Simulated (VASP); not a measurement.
All values below come from PBE GGA, VASP's PBE PAW potentials (set 64) (plane waves; VASP 6.6.1).

VASP ran on this input.

**POSCAR**
```
WSi2
4.5489860
 -0.3549190883   0.3549190883   0.8649075454
  0.3549190883  -0.3549190883   0.8649075454
  0.3549190883   0.3549190883  -0.8649075454
Si W
2 1
Direct
  0.6655888877   0.6655888877   0.0000000000
  0.3344111123   0.3344111123   0.0000000000
  0.0000000000  -0.0232266893  -0.0232266893
```

File KPOINTS:
```
Automatic
0
Gamma
  12 12 12
0 0 0
```

**INCAR**
```
SYSTEM = WSi2
PREC = Accurate; ENCUT = 480; LREAL = .FALSE.
LASPH = .TRUE.
EDIFF = 1E-7; NELM = 100; ALGO = Normal
LMAXMIX = 6
ISMEAR = 1; SIGMA = 0.1
GGA = PE
ISIF = 2
LWAVE = .FALSE.; LCHARG = .FALSE.
```

POTCAR, in this order: Si W_sv (PBE.64 set). Program: vasp_std.

The resulting files:

File OSZICAR:
```
       N       E                     dE             d eps       ncg     rms          rms(c)
DAV:   1     0.119837762618E+03    0.11984E+03   -0.10712E+04  8400   0.140E+03
DAV:   2    -0.215455321365E+02   -0.14138E+03   -0.13953E+03  9611   0.347E+02
DAV:   3    -0.256367381733E+02   -0.40912E+01   -0.40151E+01 11431   0.508E+01
DAV:   4    -0.256655295511E+02   -0.28791E-01   -0.28777E-01  9457   0.502E+00
DAV:   5    -0.256659015353E+02   -0.37198E-03   -0.37197E-03 11382   0.569E-01    0.248E+01
DAV:   6    -0.248911410126E+02    0.77476E+00   -0.47484E+00 10122   0.161E+01    0.836E+00
DAV:   7    -0.248097245795E+02    0.81416E-01   -0.31536E-01  9478   0.333E+00    0.447E+00
DAV:   8    -0.247868862257E+02    0.22838E-01   -0.49739E-02 10899   0.198E+00    0.306E-01
DAV:   9    -0.247864642049E+02    0.42202E-03   -0.13202E-03  9968   0.314E-01    0.180E-01
DAV:  10    -0.247863908115E+02    0.73393E-04   -0.33606E-04 10521   0.183E-01    0.358E-02
DAV:  11    -0.247863847904E+02    0.60210E-05   -0.41739E-05 10675   0.562E-02    0.144E-02
DAV:  12    -0.247863848047E+02   -0.14275E-07   -0.21499E-06 10171   0.109E-02    0.370E-03
DAV:  13    -0.247863841849E+02    0.61978E-06   -0.32631E-07  9415   0.579E-03    0.627E-04
DAV:  14    -0.247863841111E+02    0.73866E-07   -0.15913E-08  5089   0.132E-03
   1 F= -.24786384E+02 E0= -.24786427E+02  d E =0.127633E-03
```

OUTCAR:
```
------------------------ aborting loop because EDIFF is reached ----------------------------------------
  FORCE on cell =-STRESS in cart. coord.  units (eV):
  Direction    XX          YY          ZZ          XY          YZ          ZX
  --------------------------------------------------------------------------------------
  Total        0.0871344      0.1648498      0.0905582      0.0000000      0.0000000      0.0000000
  in kB        3.4030466      6.4382334      3.5367650      0.0000000      0.0000000      0.0000000
  external PRESSURE =       4.4593483 kB  Pullay stress =       0.0000000 kB
  volume of cell :       41.02
      direct lattice vectors                 reciprocal lattice vectors
    -1.614521964  1.614521964  3.934452315     0.000000000  0.309689191  0.127082491
     1.614521964 -1.614521964  3.934452315     0.309689191  0.000000000  0.127082491
     1.614521964  1.614521964 -3.934452315     0.309689191  0.309689191  0.000000000
 POSITION                                       TOTAL-FORCE (eV/Angst)
 -----------------------------------------------------------------------------------
      0.00000      0.00000      5.23746        -0.379105      0.000000      0.035914
      0.00000      0.00000      2.63145        -0.379105      0.000000     -0.035914
      3.15404      0.00000      0.00000         0.758210     -0.000000      0.000000
 -----------------------------------------------------------------------------------
    total drift:                                0.000018      0.000000      0.000000
  FREE ENERGIE OF THE ION-ELECTRON SYSTEM (eV)
  ---------------------------------------------------
  free  energy   TOTEN  =       -24.7863841111 eV

  energy  without entropy=      -24.7865117440  energy(sigma->0) =      -24.78642666
```
(Selected blocks of OUTCAR.)

The compound is WSi2 in the MoSi2 type structure. This cell was strained or had an atom moved on purpose.
